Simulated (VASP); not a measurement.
A convergence study with VASP on BaF₂ (fluorite): one setting is varied, all else stays as given below, so the limit is that of these other settings. The cell's lengths are 1 % over those of the tabulated start and one atom is moved, so it is off equilibrium.

```
CELL_PARAMETERS angstrom
      0.00000     3.13100     3.13100
      3.13100     0.00000     3.13100
      3.13100     3.13100     0.00000
ATOMIC_POSITIONS crystal
  Ba 0.00000 0.00000 0.00000
  F  0.25000 0.25000 0.25000
  F  0.74032 0.75968 0.75968
```

Calculation: PBE GGA, VASP's PBE PAW potentials (set 64) (plane waves; VASP). The tightest run used: 1000 eV cut-off, 7×7×7 Γ-centred mesh, Gaussian smearing of 0.050 eV, potentials Ba_sv F.

Gaps are read on the run's mesh, which can miss a band edge.

```
setting      E (eV/atom)  pressure (GPa)  largest force (eV/Å)  gap on the mesh (eV)  plane waves
-----------  -----------  --------------  --------------------  --------------------  -----------
ENCUT = 250      -5.8625          -90.85                 0.121                 6.816          560
ENCUT = 300      -5.8252          -40.86                 0.197                 6.782          739
ENCUT = 350      -5.7340          -16.52                 0.166                 6.695          941
ENCUT = 400      -5.7196           -5.23                 0.169                 6.660         1139
ENCUT = 450      -5.7102           -0.84                 0.173                 6.647         1363
```

Problem. These are the cheaper rows. Estimate the results at ENCUT = 1000, and how far the last row shown lies from them.

Solution. 
```tsv
quantity	tightest run	last row shown is off by
E (eV/atom)	-5.7110	0.0008
pressure (GPa)	0.76	-1.60
largest force (eV/Å)	0.172	0.001
gap on the mesh (eV)	6.651	-0.004
```

Left out are rungs that failed or repeat a setting and relaxations that didn't move; long series are thinned to 24 rows.

The compound is BaF2 in the fluorite structure. The cell was not relaxed at this level, it is distorted from the ideal structure.
